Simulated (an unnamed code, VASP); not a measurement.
# Cross-check of Zr2CF2 between VASP and the unnamed code, part 3 of 3

Wanted: the spread between two codes on one cell, functional and k mesh. The cell is taken from a series of runs on this material, whose earlier steps may have relaxed, scaled, displaced or heated it; both programs get it as it stands.

VASP 6.6.1 and the unnamed code.

So far: Starting point; VASP: zone-centre phonons, PBE.

### 3. The unnamed code: zone-centre phonons, PBE

Level of this step: the unnamed code beside VASP: Kohn-Sham DFT, plane waves, PBE (unnamed code).

The unnamed code runs on its PAW soft_1 files.

The same cell, functional, mesh and smearing now go to the unnamed code, which takes its cutoff from its data sets.

The input, input.yaml:

```yaml
crystal:
  lattice:
    - [3.3044962338, 0.0, 0.0]
    - [-1.6522481169, 2.8617776852, 0.0]
    - [0.0, 0.0, 33.2]
  atoms:
    - { symbol: C, position: [0.0, 0.0, 0.3012048193] }
    - { symbol: Zr, position: [0.3333333333, 0.6666666667, 0.3382669392] }
    - { symbol: Zr, position: [0.6666666667, 0.3333333333, 0.2641426994] }
    - { symbol: F, position: [0.6666666667, 0.3333333333, 0.3783969159] }
    - { symbol: F, position: [0.3333333333, 0.6666666667, 0.2240127227] }
  periodic: [true, true, false]
kpoints:
  mp_grid: { grid: [12, 12, 1] }
hamiltonian:
  xc: pbe
  pseudopotentials: { kind: paw, paw: { folder: soft_1 } }
scf:
  occupations: { method: methfessel_paxton, width: 0.2 }
output:
  eigenvalues: true
phonons:
  method: dfpt
```

Run with:

```sh
$ dft run input.yaml --threads 4 --pin off --max-ram 16384MiB --backend cpu --events-out ev --progress --plain --runs-dir out
```

Numbers of over 12 decimals in the logs are rounded to 6 here.

Output:

```text
Warning: crystal.symmetry: narrowed to the stabiliser of the run's FFT grids — unitary ops 12 → 6. A phonons.method: dfpt run fills in the rows of the dynamical matrix that it does not solve by its symmetry operations, which is exact only for operations that map its FFT grids onto themselves: filled in by any other, the frequencies could depend on the order in which like atoms are typed, or, by more than the grids' own error, on where the crystal sits among the grids' points. Excluded: 6 operations. The run can therefore solve more perturbations, solve them on more k-points, or both, and cost more. [rest of the remark cut]
Engine: dft, aarch64-unknown-linux-gnu
Pseudopotentials: kind: paw
Pseudopotential: C, paw, valence charge 4, recommended cutoff 420 eV (normal), soft_1/C.paw
Pseudopotential: Zr, paw, valence charge 12, recommended cutoff 420 eV (normal), soft_1/Zr.paw
Pseudopotential: F, paw, valence charge 7, recommended cutoff 420 eV (normal), soft_1/F.paw
Functional definition: PBE
  parameter kappa = 0.804
  parameter beta = 0.066725
  exchange = pbe_x(kappa = kappa, mu = beta*pi^2/3)
  correlation = pbe_c(beta = beta)
Crystal: 5 atoms, lattice volume = 313.964 Å³
Basis set: ecut = 420 eV, 6243 PW (Γ), exchange–correlation on 48×48×450 points (8 copies of the dense FFT grid, shifted against one another)
Bands: 26, of which v1, the nominal top of the filled ones, is band 21 counted from 1 (20 counted from 0)
Symmetry: 12 space group operations
k-points: 43 of 144 (irreducible under 2 space group operations, time reversal used)
Non-local potential: C, projectors of the file, l = 0: 2, l = 1: 2, l = 2: 1
Non-local potential: Zr, projectors of the file, l = 0: 3, l = 1: 2, l = 2: 2, l = 3: 1
Non-local potential: F, projectors of the file, l = 0: 2, l = 1: 2, l = 2: 1
PAW form: soft (Blöchl's): semilocal exchange-correlation on the pseudo side does not see the compensation charge
PAW one-centre angular grid: C, 110 points (default); XC on 64 Gauss nodes
PAW one-centre angular grid: Zr, 590 points (default); XC on 64 Gauss nodes
PAW one-centre angular grid: F, 110 points (default); XC on 64 Gauss nodes
Initial density: superposition of atomic densities (neutral atoms: chi_scale 0, normalization atom)
Initial wavefunctions: pseudopotential atomic-orbital guess
Functional: x = pbe(κ = 0.804, μ = 0.219515), c = pbe(β = 0.066725)
SCF iter   1: F=—  HF=-10246.320757 eV  |F-HF|=—  |Δ(HF+E_count)|=         —  Δρ=5.85e-2  dr2=2.01e1  ethr=3.10e-3  ⟨swp⟩=10.0  Hψ=8062  notcnv=0
preconditioner: auto → LDOS  [metal: Δε(μ)=0.065 eV  Ē_g=9.297 eV  σ=0.200 eV  W_gap=0.27  n_scr=20 (ndim 8)  ℏωp=9.8 eV  f_vac=0.754  D(μ)=0.83/eV (n_scr^D=6)  β→1.0]
SCF iter   2: F=—  HF=-10253.209654 eV  |F-HF|=—  |Δ(HF+E_count)|=    6.89e0  S|Δr|=    0.00e0  Δρ=1.04e-1  dr2=5.11e1  ethr=3.10e-3  ⟨swp⟩=9.4  Hψ=12447  notcnv=0  recentre
automatic band count: the SCF goes on with 31 bands, as 26 were too few: they end inside the smearing window of the response
SCF iter   3: F=—  HF=-10241.248874 eV  |F-HF|=—  |Δ(HF+E_count)|=    1.20e1  S|Δr|=    0.00e0  Δρ=9.11e-3  dr2=5.18e-1  ethr=3.10e-3  ⟨swp⟩=6.1  Hψ=4957  notcnv=0  defer=117
SCF iter   4: F=—  HF=-10241.155905 eV  |F-HF|=—  |Δ(HF+E_count)|=   9.30e-2  S|Δr|=    0.00e0  Δρ=5.03e-3  dr2=7.93e-2  ethr=1.23e-3  ⟨swp⟩=4.2  Hψ=3614  notcnv=0  defer=123
SCF iter   5: F=—  HF=-10241.133746 eV  |F-HF|=—  |Δ(HF+E_count)|=   2.22e-2  S|Δr|=    0.00e0  Δρ=1.51e-3  dr2=6.58e-3  ethr=1.89e-4  ⟨swp⟩=3.4  Hψ=3003  notcnv=0  defer=117
SCF iter   6: F=—  HF=-10241.132415 eV  |F-HF|=—  |Δ(HF+E_count)|=   1.33e-3  S|Δr|=    0.00e0  Δρ=4.34e-4  dr2=3.07e-4  ethr=1.57e-5  ⟨swp⟩=3.8  Hψ=2519  notcnv=0  defer=117
SCF iter   7: F=—  HF=-10241.132682 eV  |F-HF|=—  |Δ(HF+E_count)|=   2.67e-4  S|Δr|=    0.00e0  Δρ=2.03e-4  dr2=1.25e-4  ethr=7.31e-7  ⟨swp⟩=3.9  Hψ=3051  notcnv=0  defer=117
SCF iter   8: F=—  HF=-10241.132675 eV  |F-HF|=—  |Δ(HF+E_count)|=   7.12e-6  S|Δr|=    0.00e0  Δρ=5.51e-5  dr2=1.11e-5  ethr=2.98e-7  ⟨swp⟩=2.7  Hψ=1937  notcnv=0  defer=117
SCF iter   9: F=—  HF=-10241.132679 eV  |F-HF|=—  |Δ(HF+E_count)|=   4.26e-6  S|Δr|=    0.00e0  Δρ=9.23e-6  dr2=2.29e-7  ethr=2.64e-8  ⟨swp⟩=3.0  Hψ=2505  notcnv=0  defer=117
SCF iter  10: F=—  HF=-10241.132521 eV  |F-HF|=—  |Δ(HF+E_count)|=   1.58e-4  S|Δr|=    0.00e0  Δρ=2.40e-6  dr2=1.85e-8  ethr=5.46e-10  ⟨swp⟩=3.8  Hψ=3096  notcnv=0  defer=117
SCF iter  11: F=—  HF=-10241.132521 eV  |F-HF|=—  |Δ(HF+E_count)|=   7.82e-8  S|Δr|=    0.00e0  Δρ=7.23e-7  dr2=1.21e-9  ethr=4.41e-11  ⟨swp⟩=3.8  Hψ=2777  notcnv=0  defer=117
SCF iter  12: F=—  HF=-10241.132521 eV  |F-HF|=—  |Δ(HF+E_count)|=   1.89e-8  S|Δr|=    0.00e0  Δρ=2.94e-7  dr2=2.93e-10  ethr=2.88e-12  ⟨swp⟩=2.7  Hψ=2349  notcnv=0  defer=117
SCF iter  13: F=—  HF=-10241.132521 eV  |F-HF|=—  |Δ(HF+E_count)|=  5.82e-10  S|Δr|=    0.00e0  Δρ=8.65e-8  dr2=3.12e-11  ethr=1.00e-12  ⟨swp⟩=3.4  Hψ=2581  notcnv=0  defer=117
SCF iter  14: F=-10241.132521 eV  HF=-10241.132521 eV  |F-HF|=4.00e-11  |Δ(HF+E_count)|=  1.06e-10  S|Δr|=    0.00e0  Δρ=2.16e-8  dr2=9.13e-13  ethr=1.00e-12  ⟨swp⟩=35.7  Hψ=14382  notcnv=0
SCF 1 converged in 14 iterations: F = -10241.132521 eV  dr2 = 9.13e-13
  greatest PAW one-centre occupation: 0.997 electrons in one spin orbital (limit 2), on the Zr atom at site 2 (counted from 0), in its partial waves of l = 0
DFPT response loops at Γ: preconditioner auto → none (partly filled bands, converged f_vac=0.770); β = 0.50; Broyden in place of MSR1
SCF converged after 14 iterations
Stability not checked: this state was not tested for a lower state beside it, because cold or Methfessel-Paxton smearing, or corrected tetrahedra, fill the levels in a way that the test cannot read (fill_not_monotonic; see scf.lower_state_search)
Free energy (F): -10241.132521 eV
Harris-Foulkes:  -10241.132521 eV  (|F-HF|=4.00e-11)
Internal energy: -10241.132490 eV  (E = F + TS)
E sigma→0 (E₀):  -10241.132513 eV
Entropy (-TS):   -0.000031 eV (-0.006 meV/atom)
Fermi energy:    -3.983666 eV
--- Per-component energies (eV) ---
  E_band       = -927.553884
  E_kinetic    = 1117.312451
  E_local      = -107331.015260  (includes V_loc(G=0)·N_el)
  E_nonlocal   = 345.576527
  E_hartree    = 52953.341009
  E_xc         = -513.468249
  E_vxc        = -625.136607  (∫ρ·V_xc dr)
  E_paw        = -6436.790122  (= ΣΔE_a)
  E_vpaw       = -340.974393  (= ΣTr[D̂ρ^β])
  E_aug_tail   = 0.001340  (compensation charges beyond the density's cutoff)
  E_ewald      = 49623.909813
  E_smearing   = -0.000031  (= −TS)
  E_closure    = -0.000000  (closes the sum)
  Σ components = -10241.132521   (vs F -10241.132521, Δ=0.00e0)
--- Band table (eV; the first three rows and the last of 43) ---
  k-point 0: bands = [... 17 lower, -8.2419, -7.0528, -7.0528, -3.8267, -3.8267, -3.5335, -2.1265, -1.7569 (-1.7569°), ... 6 higher]
  k-point 1: bands = [... 17 lower, -8.1729, -7.2395, -7.0690, -4.0714, -3.6812, -3.4746, -1.9717, -1.8478 (-1.8478°), ... 6 higher]
  k-point 2: bands = [... 17 lower, -8.0137, -7.6222, -7.0948, -4.6128, -3.2659, -3.2612, -1.9906, -1.9055, ... 6 higher]
  k-point 42: bands = [... 17 lower, -8.1629, -7.7977, -7.4132, -3.9916, -3.9459, -1.4403, -1.3545, -1.2240, ... 6 higher]
  ° read free of the cell's end (the report's vacuum.weakly_bound_levels)
--- Phonons (Γ-DFPT): 10 representative perturbations + reference, on 43 of 144 k-points (Σ response iterations 49) ---
  ASR residual: 5.463e-5 → 0.000e0 eV/Å²; symmetrization residual: 7.208e-6 eV/Å²
  The last average, over the group as it would stand without the narrowing to the FFT grids, took up to 2.015e-6 eV/Å² of the zone centre's force constants
  ASR residual per site (eV/Å²): 5.46e-5 6.82e-6 3.08e-6 2.71e-5 2.78e-5
  Γ frequencies (cm⁻¹): 0.00 0.00 0.00 161.67 161.67 214.75 214.75 227.99 227.99 233.12 393.74 408.21 582.16 625.75 625.75
  non-analytic LO–TO correction: not included (Born effective charges unavailable; polar crystals: no LO–TO splitting at Γ)
```

Elapsed: 1.9 min, on 4 threads of Arm Neoverse V2, shared host; peak memory 1.6 GiB.

In the SCF lines HF is the Harris–Foulkes energy and dr2 the Hartree energy of the density residual, in eV; the loop may stop once dr2 is under the threshold and the program's other checks hold. Hψ counts applications of the Hamiltonian.

### 4. Side by side

Known differences besides the potentials themselves: the unnamed code cuts the interaction across the vacuum, VASP repeats the sheet without a dipole correction; the cutoff is 420 eV in the unnamed code and 600 eV in VASP. Total energies have different zeros and are not compared.

Compared:

```tsv
quantity	unnamed code	VASP	difference
optical mode 1 to 2 (cm⁻¹)	161.7	162.5	-0.49 %
optical mode 3 to 4 (cm⁻¹)	214.8	219.4	-2.13 %
optical mode 5 to 6 (cm⁻¹)	228.0	231.1	-1.36 %
optical mode 7 (cm⁻¹)	233.1	233.9	-0.33 %
optical mode 8 (cm⁻¹)	393.7	390.1	+0.94 %
optical mode 9 (cm⁻¹)	408.2	410.1	-0.45 %
optical mode 10 (cm⁻¹)	582.2	584.5	-0.39 %
optical mode 11 to 12 (cm⁻¹)	625.8	627.9	-0.35 %
```

Modes are paired by rising frequency, not by their patterns, so a pair may set unlike modes beside each other; they are those without the splitting of longitudinal modes. Where the cell holds vacuum, a pressure given here is an average over it and none of the material.

### 5. What came out

```yaml
r_m_s_difference_of_the_optical_zone_centre_modes_each_program_s_sorted_by_frequency_zone_centre_phonons_pbe: 2.8 cm⁻¹
difference_in_optical_mode_3_to_4_zone_centre_phonons_pbe: -2.1 %
```

**Reading.** The r.m.s. difference of the optical zone-centre modes, each program's sorted by frequency is 2.8 cm⁻¹ (zone-centre phonons, PBE). Among the rows given in per cent, the largest difference of the zone-centre phonons, PBE pair is in optical mode 3 to 4, -2.1 %. How closely two codes agree says nothing of how well the functional describes the real material.

[Lines on the potential files, build, host, timing and source positions are cut from VASP's logs without a mark.]

[Logs are printed without paths, hosts, clocks, repeated set-up lines and the standing remarks that a program may print on its own settings, such as how far it seeks lower states.]

[Hosts, paths, dates, database ids (printed as entryN), source tags and the programs' standing remarks are cut or masked in the printed files.]

[VASP runs that did not converge can be left out without a line of their own.]
